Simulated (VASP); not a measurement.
VASP runs on Fe2SrP2 (space group I4/mmm) share one base input (PBEsol GGA, plane waves, VASP's PBE PAW potentials (set 64)) and change the settings named in each case.

**KPOINTS**
```
kpoints
0
gamma
 7 7 7
```

### INCAR
```
# general
SYSTEM  = Sr(FeP)2
PREC    = Accurate
ENCUT   = 300   # plane-wave cut-off (eV)
LREAL   = .FALSE.
LASPH   = .TRUE.

# electronic loop
EDIFF   = 1E-6   # SCF stop (eV)
NELM    = 100   # most electronic steps
ALGO    = Normal
LMAXMIX = 4

# smearing
ISMEAR  = 0   # Gaussian
SIGMA   = 0.272

# functional
GGA     = PS

# ions
ISIF    = 2

# output
LWAVE   = .FALSE.
LCHARG  = .FALSE.
```

### POSCAR
```
Sr(FeP)2
1.0
 -1.9065700000   1.9065700000   5.7047930000
  1.9065700000  -1.9065700000   5.7047930000
  1.9065700000   1.9065700000  -5.7047930000
Sr Fe P
1 2 2
Cartesian
  0.0000000000   0.0000000000   0.0000000000
  0.0000000000   1.9065700000   2.8523965000
  1.9065700000   0.0000000000   2.8523965000
  0.0000000000  -0.0000000000   7.4828628822
 -0.0000000000   0.0000000000   3.9267231178
```

POTCAR, in this order: Sr_sv Fe P (PBE.64 set). Program: vasp_std.

```
change                                                                                                                                                  E(σ→0) (eV/atom)  pressure (GPa)  −TS (eV)
------------------------------------------------------------------------------------------------------------------------------------------------------  ----------------  --------------  --------
base run                                                                                                                                                         -7.1508           -3.88   -0.0892
GGA removed, POTCAR Sr_sv Fe P (LDA.64 set)                                                                                                                          [?]             [?]       [?]
GGA_COMPAT = .FALSE., LNONCOLLINEAR = .TRUE., LSORBIT = .TRUE., MAGMOM = 0.0 0.0 0.0 0.0 0.0 0.0 0.0 0.0 0.0 0.0 0.0 0.0 0.0 0.0 0.0, program vasp_ncl           -7.1707           -3.86   -0.0896
KPOINTS 1×1×1 Γ-centred mesh                                                                                                                                         [?]             [?]       [?]
```

What belongs in the gaps?

- KPOINTS 1×1×1 Γ-centred mesh, E(σ→0) (eV/atom): -6.1298
- KPOINTS 1×1×1 Γ-centred mesh, pressure (GPa): 3.22
- KPOINTS 1×1×1 Γ-centred mesh, −TS (eV): -0.2431
- GGA removed, POTCAR Sr_sv Fe P (LDA.64 set), E(σ→0) (eV/atom): -7.4838
- GGA removed, POTCAR Sr_sv Fe P (LDA.64 set), pressure (GPa): -7.46
- GGA removed, POTCAR Sr_sv Fe P (LDA.64 set), −TS (eV): -0.0886

Energies of different potentials or functionals have different zeros.

The structure comes from a computed database's Fe2SrP2 entry; how it stands against other phases isn't given here. The cell was not relaxed at this level, its lattice was scaled by up to 2.5 %. The run is not spin-polarised, so no magnetic state was tried.
